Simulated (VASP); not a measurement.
Data:

```
CELL_PARAMETERS angstrom
      1.49000    -2.58076     0.00000
      1.49000     2.58076     0.00000
      0.00000     0.00000     5.62000
ATOMIC_POSITIONS crystal
  Cd 0.33333 0.66667 0.25000
  Cd 0.66667 0.33333 0.75000
```

This is the starting cell, not a computed result. The results below are PBE GGA with D3 dispersion (Becke-Johnson damping), VASP's PBE PAW potentials (set 64) (plane waves; VASP) values and carry that method's errors. Run with 520 eV cut-off, 13×13×6 Γ-centred mesh, first-order Methfessel-Paxton smearing of 0.10 eV, potentials Cd.

Problem. The ions, cell shape and volume are relaxed. Which structure does the run end with?

Solution. 
```
CELL_PARAMETERS angstrom
      1.49551    -2.59029     0.00000
      1.49551     2.59029     0.00000
      0.00000     0.00000     5.51734
ATOMIC_POSITIONS crystal
  Cd 0.33333 0.66667 0.25000
  Cd 0.66667 0.33333 0.75000
```
Space group P6_3/mmc (194), at a tolerance of 0.03 Å.

Problem. How do energy and volume change from the first to the last step?

Solution. The energy (σ→0) changes by -2.1 meV/atom and the volume by -1.1 %, in 7 ionic steps.

```csv
step,E(σ→0) (eV),max force (eV/Å),pressure (GPa),volume (Å³)
1,-2.3646,0.000,-0.31,43.22
2,-2.3673,0.000,-0.06,42.96
3,-2.3688,0.000,0.15,42.72
4,-2.3689,0.000,0.20,42.62
5,-2.3689,0.000,0.15,42.63
6,-2.3689,0.000,-0.06,42.78
7,-2.3689,0.000,0.00,42.75
```

The solid is elemental Cd in the hcp structure. This run relaxes it. Symmetry was kept, so distortions that lower it aren't found.
